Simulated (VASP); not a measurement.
# B9N10O in VASP: single point with PBE+D3(BJ)

Aim: the single point of B9N10O with PBE+D3(BJ).

Program: VASP 6.6.1. These are calculated values, not measurements. Logs are shortened: lines on timing, memory, paths and dates and some standing lists are left out, and cuts for length are marked.

## Step 1: The cell of the first run

The cell holds a slab with vacuum, 20 atoms: a = 7.530 Å, b = 7.530 Å, c = 12.000 Å, α = 90.00°, β = 90.00°, γ = 120.00°.

## Step 2: Single point, PBE+D3(BJ), collinear spin

Contents of INCAR:

```
PREC     = Accurate       # precision mode
ENCUT    = 520            # plane-wave cutoff, eV
EDIFF    = 1E-6           # SCF threshold, eV
ISMEAR   = 0              # smearing method
SIGMA    = 0.02           # smearing width, eV
LREAL    = Auto         
LASPH    = T              # aspherical terms in the spheres
NELM     = 150            # most SCF steps
ALGO     = Normal         # electronic algorithm
ISIF     = 2              # what is computed and relaxed
LWAVE    = F              # write WAVECAR
LCHARG   = F              # write CHGCAR
ISPIN    = 2              # spin polarisation
MAGMOM   = 0 0 0 0 0 0 0 0 0 0 0 0 0 0 0 0 0 0 1 0 # initial moments
LORBIT   = 11             # projections on sites
GGA      = PE             # functional
IVDW     = 12             # dispersion correction
NBANDS   = 62             # bands
```

Contents of KPOINTS:

```
regular mesh
0
Gamma
  2 2 1
```

Contents of POSCAR:

```
B9N10O
1.0
    7.5300000000      0.0000000000      0.0000000000
   -3.7650000000      6.5211710000      0.0000000000
    0.0000000000      0.0000000000     12.0000000000
B N O
9 10 1
Direct
   -0.0046732099     -0.0127487568      0.0747719535
   -0.0046489501      0.3206575207      0.0745102395
   -0.0047331771      0.6539098972      0.0749173870
    0.3285172794     -0.0127952950      0.0748702268
    0.3286032090      0.3206265778      0.0748279064
    0.3282700275      0.6536682597      0.0746716482
    0.6621930005     -0.0124341996      0.0741396044
    0.6620192719      0.3207064088      0.0750377718
    0.6620919918      0.6538099955      0.0750340782
    0.2175239628      0.0983734778      0.0748997263
    0.2174587083      0.4316358759      0.0741747205
    0.2174928788      0.7650315401      0.0746711490
    0.5508808508      0.0983223385      0.0748143170
    0.5508684772      0.4317435314      0.0750444944
    0.5508683473      0.7651581725      0.0746080871
    0.8842025314      0.0983915689      0.0743694528
    0.8841691430      0.4317044088      0.0748537359
    0.8841738023      0.7650315696      0.0749116772
    0.4754064837      0.7480758888      0.3159602921
    0.4764628716      0.8965997195      0.3422442318
```

Potentials or basis: VASP PAW PBE potentials, release 64 (B, N, O).

Started as:

```
> cat potpaw_PBE.64/B/POTCAR potpaw_PBE.64/N/POTCAR potpaw_PBE.64/O/POTCAR > POTCAR
> mpirun -np 1 vasp_std > vasp.out
```

OUTCAR:

```text
PREC = Accurate
   ENCUT = 520
   EDIFF = 1E-6
   ISMEAR = 0
   LREAL = Auto
   LASPH = T
   NELM = 150
   ISIF = 2
   ISPIN = 2
   LORBIT = 11
   GGA = PE
   IVDW = 12
 IVDW          = 12

 ion  position               nearest neighbor table
   1  0.995  0.987  0.075-  10 1.45  18 1.45  16 1.45
   2  0.995  0.321  0.075-  11 1.45  17 1.45  16 1.45
   3  0.995  0.654  0.075-  17 1.45  18 1.45  12 1.45
   4  0.329  0.987  0.075-  10 1.45  12 1.45  13 1.45
   5  0.329  0.321  0.075-  11 1.45  10 1.45  14 1.45
   6  0.328  0.654  0.075-  11 1.45  12 1.45  15 1.45
[... 10 lines left out ...]
  17  0.884  0.432  0.075-   8 1.45   3 1.45   2 1.45
  18  0.884  0.765  0.075-   9 1.45   3 1.45   1 1.45
  19  0.475  0.748  0.316-  20 1.16
  20  0.476  0.897  0.342-  19 1.16

  LATTYP: Found a hexagonal cell.
 ALAT       =     7.5300000000
 C/A-ratio  =     1.5936254980

  Lattice vectors:

 A1 = (   7.5300000000,   0.0000000000,   0.0000000000)
 A2 = (  -3.7650000000,   6.5211710000,   0.0000000000)
 A3 = (   0.0000000000,   0.0000000000,  12.0000000000)

Analysis of symmetry for initial positions (statically):
=====================================================================
 Subroutine PRICEL returns:
 Original cell was already a primitive cell.

 Routine SETGRP: Setting up the symmetry group for a
 hexagonal supercell.

 Subroutine GETGRP returns: Found  1 space group operations
 (whereof  1 operations were pure point group operations)
 out of a pool of 24 trial point group operations.

The static configuration has the point symmetry C_1 .

Analysis of symmetry for dynamics (positions and initial velocities):
=====================================================================
 Subroutine PRICEL returns:
 Original cell was already a primitive cell.

 Routine SETGRP: Setting up the symmetry group for a
 hexagonal supercell.

 Subroutine GETGRP returns: Found  1 space group operations
 (whereof  1 operations were pure point group operations)
 out of a pool of 24 trial point group operations.

The dynamic configuration has the point symmetry C_1 .

Analysis of structural, dynamic, and magnetic symmetry:
=====================================================================
 Subroutine PRICEL returns:
 Original cell was already a primitive cell.

[... 159 lines left out ...]

 number of electron      83.0000010 magnetization       1.0000000

 Free energy of the ion-electron system (eV)
  ---------------------------------------------------
  ext. energy  EPLUGINS =         0.00000000
  ---------------------------------------------------
  free energy    TOTEN  =      -170.72844139 eV

  energy without entropy =     -170.72844139  energy(sigma->0) =     -170.72844139

 E-fermi :  -1.8643     XC(G=0):  -4.0299

 val. band max:       -1.9712989841   @ k =   0.5000   0.0000   0.0000
 cond. band min:      -1.6124616273   @ k =   0.5000   0.0000   0.0000
 fundamental gap:      0.3588373567
 Fermi energy:        -1.8642760850

 spin component 1

 k-point     1 :       0.0000    0.0000    0.0000
  band No.  band energies     occupation
      1     -28.8656      1.00000
      2     -21.0111      1.00000
      3     -19.0997      1.00000
      4     -19.0844      1.00000
      5     -19.0800      1.00000
      6     -19.0736      1.00000
[... 213 lines left out ...]
     52       3.3078      0.00000
     53       3.7352      0.00000
 Fermi energy:        -1.8642760850

 spin component 2

 k-point     1 :       0.0000    0.0000    0.0000
  band No.  band energies     occupation
      1     -28.4107      1.00000
      2     -21.0108      1.00000
      3     -19.1010      1.00000
      4     -19.0843      1.00000
      5     -19.0796      1.00000
      6     -19.0733      1.00000
[... 213 lines left out ...]
     52       3.3929      0.00000
     53       3.7769      0.00000
 [bands above 53 left out]

------------------------ aborting loop because EDIFF is reached ----------------------------------------

 Edisp (eV)   -1.53272

 E8    (eV) :    -0.4811

  FORCE on cell =-STRESS in cart. coord.  units (eV):
  Direction    XX          YY          ZZ          XY          YZ          ZX
  --------------------------------------------------------------------------------------
  -------------------------------------------------------------------------------------
  Total      -0.21251     0.51363    -0.15058    -0.57633     0.34962    -0.20333
  in kB      -0.57782     1.39655    -0.40944    -1.56704     0.95061    -0.55284
  external pressure =        0.14 kB  Pullay stress =        0.00 kB

 VOLUME and BASIS-vectors are now :
 -----------------------------------------------------------------------------
  energy-cutoff  :      520.00
  volume of cell :      589.25
      direct lattice vectors                 reciprocal lattice vectors
     7.530000000  0.000000000  0.000000000     0.132802125  0.076673346  0.000000000
    -3.765000000  6.521171000  0.000000000     0.000000000  0.153346692  0.000000000
     0.000000000  0.000000000 12.000000000     0.000000000  0.000000000  0.083333333

 POSITION                                       TOTAL-FORCE (eV/Angst)
 -----------------------------------------------------------------------------------
      3.77781      6.43803      0.89726         0.002887     -0.000799      0.000004
      6.28772      2.09106      0.89412         0.000962      0.000215      0.000307
      5.03239      4.26426      0.89901        -0.000096      0.001353      0.000618
     -1.24309      6.43773      0.89844        -0.001596     -0.000265      0.000431
      1.26722      2.09086      0.89793        -0.000313      0.000616      0.000959
      0.01081      4.26268      0.89606         0.000919     -0.002121     -0.001349
[... 12 lines left out ...]
      0.76331      4.87833      3.79152         0.645096     -1.134924     -0.368369
      0.21207      5.84688      4.10693        -0.645048      1.135057      0.368459
 -----------------------------------------------------------------------------------
    total drift:                                0.001545     -0.002682     -0.001904

  FREE ENERGIE OF THE ION-ELECTRON SYSTEM (eV)
  ---------------------------------------------------
  free  energy   TOTEN  =      -172.2611655520 eV

  energy  without entropy=     -172.2611655520  energy(sigma->0) =     -172.26116555

 total charge

# of ion       s       p       d       tot
------------------------------------------
    1        0.741   1.417   0.000   2.158
    2        0.741   1.418   0.000   2.159
    3        0.741   1.418   0.000   2.159
    4        0.741   1.417   0.000   2.159
    5        0.741   1.417   0.000   2.158
    6        0.741   1.417   0.000   2.158
[... 12 lines left out ...]
   19        1.353   2.326   0.000   3.679
   20        1.619   3.461   0.000   5.080
--------------------------------------------------
tot         20.659  43.650   0.000  64.309

 magnetization (x)

# of ion       s       p       d       tot
------------------------------------------
    1        0.000   0.000   0.000   0.000
    2       -0.000   0.000   0.000   0.000
    3       -0.000   0.000   0.000   0.000
    4        0.000   0.000   0.000   0.000
    5       -0.000   0.000   0.000   0.000
    6        0.000   0.000   0.000   0.000
[... 12 lines left out ...]
   19        0.010   0.436   0.000   0.445
   20        0.003   0.260   0.000   0.263
--------------------------------------------------
tot          0.013   0.697   0.000   0.709
```

It took 34 min on 1 thread of AMD EPYC 9R45, shared host; peak memory 0.88 GiB.

What came out:

```yaml
Free_energy: -172.2612 eV
Largest_force: 1.357 eV/Å
Band_gap_on_the_k_mesh: 0.36 eV, direct
Net_moment: 1.00 μB per cell
Site_moments: B +0.00; N +0.00, -0.00, +0.45; O +0.26 μB
Valence_electrons_inside_the_program's_atomic_spheres: B 2.16; N 4.01, 3.68; O 5.08
Dispersion_energy_per_atom: -0.077 eV
```

Forces on the atoms (eV/Å):
```
B    0.003 -0.001  0.000
B    0.001  0.000  0.000
B    0.000  0.001  0.001
B   -0.002  0.000  0.000
B    0.000  0.001  0.001
B    0.001 -0.002 -0.001
B    0.001 -0.004 -0.001
B   -0.001  0.000  0.000
B   -0.002  0.002  0.000
N   -0.001  0.000 -0.001
N    0.000  0.002  0.001
N    0.001  0.000  0.001
N   -0.001  0.000  0.000
N    0.000 -0.001  0.000
N    0.001  0.002  0.001
N    0.000  0.001 -0.001
N    0.001  0.000  0.000
N    0.000 -0.001  0.000
N    0.645 -1.135 -0.368
O   -0.645  1.135  0.368
```

Caveat: the k points lie up to 0.48 Å⁻¹ apart; the standard files for N, O and F lose accuracy on very short bonds.
